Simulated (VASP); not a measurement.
VASP runs on HfS3 (space group P2_1/m) share one base input (LDA (Ceperley-Alder, Perdew-Zunger), plane waves, VASP's LDA PAW potentials (set 64)) and change the settings named in each case.

### POSCAR
```
HfS3
9.0540090
  0.5648312256   0.0000000000   0.0000000000
  0.0000000000   0.3959399643   0.0000000000
 -0.1326683020   0.0000000000   1.0000000000
Hf S
2 6
Direct
  0.2855800000   0.7500000000   0.6513600000
  0.7144200000   0.2500000000   0.3486400000
  0.8757300000   0.7500000000   0.1781800000
  0.1242700000   0.2500000000   0.8218200000
  0.2377000000   0.2500000000   0.4481000000
  0.7623000000   0.7500000000   0.5519000000
  0.5271600000   0.2500000000   0.8219500000
  0.4728400000   0.7500000000   0.1780500000
```

KPOINTS:
```
Automatic mesh
0
Gamma
4 5 2
0 0 0
```

INCAR:
```
SYSTEM = HfS3
PREC = Accurate; ENCUT = 300; LREAL = .False.
LASPH = .True.
EDIFF = 1E-6; NELM = 100; ALGO = Normal
LMAXMIX = 6
ISMEAR = 0; SIGMA = 0.01
ISIF = 2
LWAVE = .False.; LCHARG = .False.
```

POTCAR, in this order: Hf_pv S (LDA.64 set). Program: vasp_std.

```json
[
 {"change": "base run", "E(σ→0) (eV/atom)": "-7.4524", "pressure (GPa)": "-3.64", "largest force (eV/Å)": "0.266"},
 {"change": "GGA = PS, POTCAR Hf_pv S (PBE.64 set)", "E(σ→0) (eV/atom)": "-7.1696", "pressure (GPa)": "-1.24", "largest force (eV/Å)": "0.364"},
 {"change": "GGA_COMPAT = .FALSE., LNONCOLLINEAR = .TRUE., LSORBIT = .TRUE., MAGMOM = 0.0 0.0 0.0 0.0 0.0 0.0 0.0 0.0 0.0 0.0 0.0 0.0 0.0 0.0 0.0 0.0 0.0 0.0 0.0 0.0 0.0 0.0 0.0 0.0, program vasp_ncl", "E(σ→0) (eV/atom)": "-7.6217", "pressure (GPa)": "-3.64", "largest force (eV/Å)": "0.261"},
 {"change": "KPOINTS 3×4×2 Γ-centred mesh", "E(σ→0) (eV/atom)": "-7.4513", "pressure (GPa)": "-3.61", "largest force (eV/Å)": "0.346"},
 {"change": "LDAU = .TRUE., LDAUJ = 0 0, LDAUL = 2 -1, LDAUTYPE = 2, LDAUU = 2.0 0", "E(σ→0) (eV/atom)": "-7.1239", "pressure (GPa)": "?", "largest force (eV/Å)": "?"}
]
```

Q: Fill in the missing entries.

A: 
- LDAU = .TRUE., LDAUJ = 0 0, LDAUL = 2 -1, LDAUTYPE = 2, LDAUU = 2.0 0, pressure (GPa): -1.55
- LDAU = .TRUE., LDAUJ = 0 0, LDAUL = 2 -1, LDAUTYPE = 2, LDAUU = 2.0 0, largest force (eV/Å): 0.372

Energies of different potentials or functionals have different zeros.  Unless said otherwise, spin-orbit coupling is left out, though it shifts the bands of the heavy elements here. At 300 eV the pressure can carry a Pulay error.

Left out are runs that ran out of time, are held back, or changed the cell or the kind of run, fixed moments of cells without a moment, rows past the twelfth, gaps on odd meshes, pressures of charged cells and columns that move by less than the noise.

The structure comes from a computed database's HfS3 entry; how it stands against other phases isn't given here. The cell was not relaxed at this level, forces remain on its atoms, its lattice was scaled by up to 2.5 %.
